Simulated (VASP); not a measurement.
# BiPd (R-3m) in VASP: single point with PBEsol

Aim: the single point of BiPd with PBEsol.

Everything below comes from runs of VASP 6.6.1. Logs are shortened: lines on timing, memory, paths and dates and some standing lists are left out, and cuts for length are marked.

## Step 1: The cell of the first run

The structure is trigonal, space group R-3m (No. 166). The conventional cell has a = 3.897 Å, b = 3.897 Å, c = 10.178 Å, α = 90.00°, β = 90.00°, γ = 120.00°. Bi (site symmetry -3m) has 6 Pd at 2.82 Å within 3.7 Å. Pd (site symmetry -3m) has 6 Bi at 2.82 Å within 3.7 Å.

## Step 2: Single point, PBEsol

File INCAR:

```
SYSTEM = BiPd
ALGO     = Normal         ! electronic algorithm
EDIFF    = 1E-7           ! SCF threshold, eV
ENCUT    = 520            ! plane-wave cutoff, eV
GGA      = PS             ! functional
ISIF     = 2              ! what is computed and relaxed
ISMEAR   = 0              ! smearing method
LASPH    = .True.         ! aspherical terms in the spheres
LCHARG   = .False.        ! write CHGCAR
LREAL    = .False.        ! projectors in reciprocal space
LWAVE    = .False.        ! write WAVECAR
NBANDS   = 46             ! bands
NELM     = 100            ! most SCF steps
PREC     = Accurate       ! precision mode
SIGMA    = 0.1            ! smearing width, eV
```

File KPOINTS:

```
k-points
0
Gamma
  12 12 4
  0 0 0
```

File POSCAR:

```
BiPd
1.0
    3.8967235665     -0.0000002837      0.0000000000
   -1.9483615376      3.3746617420      0.0000000000
    0.0000000000      0.0000000000     10.1784504387
Bi Pd
3 3
Direct
    0.0000000000      0.0000000000      0.0000000000
    0.3333333333      0.6666666667      0.3333333333
    0.6666666667      0.3333333333      0.6666666667
    0.6666666667      0.3333333333      0.1666666667
    0.0000000000      0.0000000000      0.5000000000
    0.3333333333      0.6666666667      0.8333333333
```

Potentials or basis: VASP PAW PBE potentials, release 64 (Bi_d, Pd).

Command:

```bash
> cat potpaw_PBE.64/Bi_d/POTCAR potpaw_PBE.64/Pd/POTCAR > POTCAR
> mpirun -np 1 vasp_std > vasp.out
```

OUTCAR:

```text
SYSTEM = BiPd
   EDIFF = 1E-7
   ENCUT = 520
   GGA = PS
   ISIF = 2
   ISMEAR = 0
   LASPH = .True.
   LREAL = .False.
   NELM = 100
   PREC = Accurate

 ion  position               nearest neighbor table
   1  0.000  0.000  0.000-   4 2.82   6 2.82   4 2.82   6 2.82   4 2.82   6 2.82
   2  0.333  0.667  0.333-   4 2.82   4 2.82   4 2.82   5 2.82   5 2.82   5 2.82
   3  0.667  0.333  0.667-   6 2.82   6 2.82   6 2.82   5 2.82   5 2.82   5 2.82
   4  0.667  0.333  0.167-   2 2.82   2 2.82   2 2.82   1 2.82   1 2.82   1 2.82
   5  0.000  0.000  0.500-   2 2.82   3 2.82   3 2.82   2 2.82   3 2.82   2 2.82
   6  0.333  0.667  0.833-   3 2.82   3 2.82   3 2.82   1 2.82   1 2.82   1 2.82

  LATTYP: Found a hexagonal cell.
 ALAT       =     3.8967235665
 C/A-ratio  =     2.6120535021

  Lattice vectors:

 A1 = (   3.8967235665,  -0.0000002837,   0.0000000000)
 A2 = (  -1.9483615376,   3.3746617420,   0.0000000000)
 A3 = (   0.0000000000,   0.0000000000,  10.1784504387)

Analysis of symmetry for initial positions (statically):
=====================================================================
 Subroutine PRICEL returns following result:

  LATTYP: Found a trigonal (rhomboedric) cell.
 ALAT       =     4.0709569850
 COS(alpha) =     0.5418832475

  Lattice vectors:

 A1 = (   1.9483617012,  -1.1248873418,   3.3928168126)
 A2 = (   0.0000001636,   2.2497744002,   3.3928168126)
 A3 = (  -1.9483618647,  -1.1248870584,   3.3928168136)

   3 primitive cells build up your supercell.

 Routine SETGRP: Setting up the symmetry group for a
 hexagonal supercell.

 Subroutine GETGRP returns: Found 12 space group operations
 (whereof 12 operations were pure point group operations)
 out of a pool of 24 trial point group operations.

The static configuration has the point symmetry D_3d.

Analysis of symmetry for dynamics (positions and initial velocities):
=====================================================================
 Subroutine PRICEL returns following result:

  LATTYP: Found a trigonal (rhomboedric) cell.
 ALAT       =     4.0709569850
 COS(alpha) =     0.5418832475

  Lattice vectors:

 A1 = (   1.9483617012,  -1.1248873418,   3.3928168126)
 A2 = (   0.0000001636,   2.2497744002,   3.3928168126)
 A3 = (  -1.9483618647,  -1.1248870584,   3.3928168136)

   3 primitive cells build up your supercell.

 Routine SETGRP: Setting up the symmetry group for a
 hexagonal supercell.

 Subroutine GETGRP returns: Found 12 space group operations
 (whereof 12 operations were pure point group operations)
 out of a pool of 24 trial point group operations.

The dynamic configuration has the point symmetry D_3d.

 Subroutine INISYM returns: Found 12 space group operations
 (whereof 12 operations are pure point group operations),
 and found     3 'primitive' translations

----------------------------------------------------------------------------------------

                                     Primitive cell

  volume of cell :      44.6160

  direct lattice vectors                    reciprocal lattice vectors
     1.948361701 -1.124887342  3.392816813     0.256625840 -0.148163023  0.098246782
     0.000000164  2.249774400  3.392816813     0.000000022  0.296326008  0.098246782
    -1.948361865 -1.124887058  3.392816814    -0.256625861 -0.148162985  0.098246782

  length of vectors
     4.070956985  4.070956985  4.070956986     0.312188298  0.312188298  0.312188298

  position of ions in fractional coordinates (direct lattice)
     0.000000000  0.000000000  0.000000000
     0.500000000  0.500000000  0.500000000

  ion indices of the primitive-cell ions
   primitive index   ion index
                 1           1
                 2           4

----------------------------------------------------------------------------------------

 KPOINTS: k-points

Automatic generation of k-mesh.
 Grid dimensions read from file:
 generate k-points for:   12   12    4

 Generating k-lattice:

  Cartesian coordinates                     Fractional coordinates (reciprocal lattice)
     0.021385488  0.012346915  0.000000000     0.083333333  0.000000000  0.000000000
     0.000000002  0.024693834  0.000000000    -0.000000000  0.083333333  0.000000000
     0.000000000  0.000000000  0.024561695     0.000000000  0.000000000  0.250000000

  Length of vectors
     0.024693834  0.024693834  0.024561695

  Shift w.r.t. Gamma in fractional coordinates (k-lattice)
     0.000000000  0.000000000  0.000000000

 Subroutine IBZKPT returns following result:
 ===========================================

 Found     69 irreducible k-points:

 Following reciprocal coordinates:
            Coordinates               Weight
  0.000000  0.000000  0.000000      1.000000
  0.083333  0.000000  0.000000      6.000000
  0.166667  0.000000  0.000000      6.000000
  0.250000  0.000000  0.000000      6.000000
  0.333333  0.000000  0.000000      6.000000
  0.416667  0.000000  0.000000      6.000000
[... 16 lines left out ...]
  0.166667  0.000000  0.250000      6.000000
 -0.000000  0.166667  0.250000      6.000000
 [... further k-points ...]
   k-points           NKPTS =     69   k-points in BZ     NKDIM =     69   number of bands    NBANDS=     46
   number of dos      NEDOS =    301   number of ions     NIONS =      6
   total plane-waves  NPLWV =  72000
   dimension x,y,z NGX =    30 NGY =   30 NGZ =   80
   dimension x,y,z NGXF=    60 NGYF=   60 NGZF=  160
   ions per type =               3   3
   NGX,Y,Z   is equivalent  to a cutoff of  12.80, 12.80, 13.07 a.u.
   NGXF,Y,Z  is equivalent  to a cutoff of  25.60, 25.60, 26.13 a.u.
 SYSTEM =  BiPd
   PREC   = accura    normal or accurate (medium, high low for compatibility)
   ISTART =      0    job   : 0-new  1-cont  2-samecut
   ICHARG =      2    charge: 1-file 2-atom 10-const
   ISPIN  =      1    spin polarized calculation?
   LNONCOLLINEAR =      F non collinear calculations
   LSORBIT =      F    spin-orbit coupling
   LASPH  =      T    aspherical Exc in radial PAW
   ENCUT  =  520.0 eV  38.22 Ry    6.18 a.u.   7.25  7.25 18.93*2*pi/ulx,y,z
   NELM   =    100;   NELMIN=  2; NELMDL= -5     # of ELM steps
   EDIFF  = 0.1E-06   stopping-criterion for ELM
   LREAL  =      F    real-space projection
   EDIFFG = 0.1E-05   stopping-criterion for IOM
   NSW    =      0    number of steps for IOM
   IBRION =     -1    ionic relax: 0-MD 1-quasi-New 2-CG
   NFREE  =      0    steps in history (QN), initial steepest desc. (CG)
   ISIF   =      2    stress and relaxation
   ISYM   =      2    0-nonsym 1-usesym 2-fastsym
   POTIM  = 0.5000    time-step for ionic-motion
   TEBEG  =    0.0;   TEEND  =   0.0 temperature during run
   PSTRESS=    0.0 pullay stress
   NELECT =      75.0000    total number of electrons
   NUPDOWN=      -1.0000    fix difference up-down
   EMIN   =  10.00;   EMAX   =-10.00  energy-range for DOS
   EFERMI =   0.00;   METHOD = LEGACY
   ISMEAR =     0;   SIGMA  =   0.10  broadening in eV -4-tet -1-fermi 0-gaus
   EFERMI_NEDOS =   21; number of points for ismear=-14 and -15
   IALGO  =     38    algorithm
   IMIX   =      4    mixing-type and parameters
     AMIX     =   0.40;   BMIX     =  1.00
     AMIX_MAG =   1.60;   BMIX_MAG =  1.00
  volume/ion in A,a.u.               =      22.31       150.54
  Fermi-wavevector in a.u.,A,eV,Ry     =   1.349661  2.550490 24.784172  1.821585
  Thomas-Fermi vector in A             =   2.477230
   LORBIT       =      0    0 simple, 1 ext, 2 COOP (PROOUT), +10 PAW based schemes
   GGA     = PS    functional components
   LHFCALC =     F    Hartree Fock is set to
   AEXX    =    0.0000 exact exchange contribution
   IVDW    =     0    specifies the selected vdW correction
   LEPSILON=     F    determine dielectric tensor
   LRPA    =     F    only Hartree local field effects (RPA)
 non-spin polarized calculation
 Gauss-broadening in eV      SIGMA  =   0.10
  energy-cutoff  :      520.00
  volume of cell :      133.85
 maximum number of plane-waves:      3650
 NGX is ok and might be reduce to    30
   NGX = 15   NGY = 15   NGZ = 37

 number of electron      75.0000011 magnetization

 Free energy of the ion-electron system (eV)
  ---------------------------------------------------
  ext. energy  EPLUGINS =         0.00000000
  ---------------------------------------------------
  free energy    TOTEN  =       -31.55878580 eV

  energy without entropy =      -31.54843669  energy(sigma->0) =      -31.55361124

 E-fermi :   8.5851     XC(G=0): -11.4858

 val. band max:        8.5487889597   @ k =  -0.0833   0.3333   0.2500
 cond. band min:       8.6004388439   @ k =   0.2500   0.0000   0.5000
 fundamental gap:      0.0516498842
 Fermi energy:         8.5850657738

 k-point     1 :       0.0000    0.0000    0.0000
  band No.  band energies     occupation
      1     -14.0940      2.00000
      2     -14.0940      2.00000
      3     -14.0837      2.00000
      4     -14.0837      2.00000
      5     -14.0836      2.00000
      6     -14.0836      2.00000
[... 38 lines left out ...]
     45      13.7512      0.00000
     46      16.2342      0.00000

 k-point     2 :       0.0833    0.0000    0.0000
  band No.  band energies     occupation
      1     -14.0928      2.00000
      2     -14.0917      2.00000
      3     -14.0861      2.00000
      4     -14.0833      2.00000
      5     -14.0829      2.00000
      6     -14.0797      2.00000
[... 38 lines left out ...]
     45      14.7752      0.00000
     46      15.2619      0.00000

 k-point     3 :       0.1667    0.0000    0.0000
  band No.  band energies     occupation
      1     -14.0900      2.00000
      2     -14.0893      2.00000
      3     -14.0863      2.00000
      4     -14.0861      2.00000
      5     -14.0785      2.00000
      6     -14.0724      2.00000
[... 38 lines left out ...]
     45      14.4883      0.00000
     46      16.1401      0.00000

 k-point     4 :       0.2500    0.0000    0.0000
  band No.  band energies     occupation
      1     -14.0921      2.00000
      2     -14.0921      2.00000
      3     -14.0876      2.00000
      4     -14.0802      2.00000
      5     -14.0733      2.00000
      6     -14.0658      2.00000
[... 920 lines left out ...]
     45      15.0781      0.00000
     46      15.7206      0.00000

 k-point    23 :       0.1667    0.0000    0.2500
  band No.  band energies     occupation
      1     -14.0903      2.00000
      2     -14.0888      2.00000
      3     -14.0867      2.00000
      4     -14.0863      2.00000
      5     -14.0751      2.00000
      6     -14.0751      2.00000
[... 38 lines left out ...]
     45      15.5306      0.00000
     46      15.7808      0.00000

 k-point    24 :      -0.0000    0.1667    0.2500
  band No.  band energies     occupation
      1     -14.0907      2.00000
      2     -14.0882      2.00000
      3     -14.0864      2.00000
      4     -14.0836      2.00000
      5     -14.0821      2.00000
      6     -14.0716      2.00000
[... 38 lines left out ...]
     45      14.4291      0.00000
     46      15.9181      0.00000

 [... further k-points ...]
[... 5 lines left out ...]
  --------------------------------------------------------------------------------------
  -------------------------------------------------------------------------------------
  Total        0.0194352      0.0194352      0.0101854     -0.0000000      0.0000000     -0.0000000
  in kB        0.2326415      0.2326415      0.1219203     -0.0000000      0.0000000     -0.0000000
  external PRESSURE =       0.1957344 kB  Pullay stress =       0.0000000 kB

 VOLUME and BASIS-vectors are now :
 -----------------------------------------------------------------------------
  energy-cutoff  :      520.00
  volume of cell :      133.85
      direct lattice vectors                 reciprocal lattice vectors
     3.896723566 -0.000000284  0.000000000     0.256625861  0.148162985  0.000000000
    -1.948361538  3.374661742  0.000000000     0.000000022  0.296326008  0.000000000
     0.000000000  0.000000000 10.178450439     0.000000000  0.000000000  0.098246782

 POSITION                                       TOTAL-FORCE (eV/Angst)
 -----------------------------------------------------------------------------------
      0.00000      0.00000      0.00000        -0.000000     -0.000000      0.000000
      0.00000      2.24977      3.39282         0.000000     -0.000000      0.000000
      1.94836      1.12489      6.78563        -0.000000      0.000000     -0.000000
      1.94836      1.12489      1.69641        -0.000000     -0.000000      0.000000
      0.00000      0.00000      5.08923         0.000000      0.000000      0.000000
      0.00000      2.24977      8.48204         0.000000     -0.000000      0.000000
 -----------------------------------------------------------------------------------
    total drift:                                0.000000     -0.000000      0.000000

  FREE ENERGIE OF THE ION-ELECTRON SYSTEM (eV)
  ---------------------------------------------------
  free  energy   TOTEN  =       -31.5587857969 eV

  energy  without entropy=      -31.5484366897  energy(sigma->0) =      -31.55361124
```

Wall time 6.3 min (1 thread of Intel Xeon Platinum 8488C (Sapphire Rapids), shared host); peak memory 0.47 GiB.

Results:

```
Free energy : -31.5588 eV
Pressure    : 0.0 GPa
```

Levels at points of the mesh, in eV from the Fermi level:
```tsv
k point	band 36	band 37	band 38	band 39	band 40	band 41
(0.00, 0.00, 0.00)	1.29	2.18	2.18	3.72	3.72	3.72
(0.50, 0.00, 0.00)	-1.37	-1.26	-0.63	1.40	1.40	1.78
(0.00, 0.00, 0.50)	-0.68	2.70	2.70	2.70	2.70	4.30
(0.50, 0.00, 0.50)	-1.71	-0.56	-0.56	0.42	0.42	3.24
```

Caveat: the PAW data sets were made with another functional, which shifts forces and pressure a little; spin-orbit coupling is left out, which moves the levels of the heavy elements.
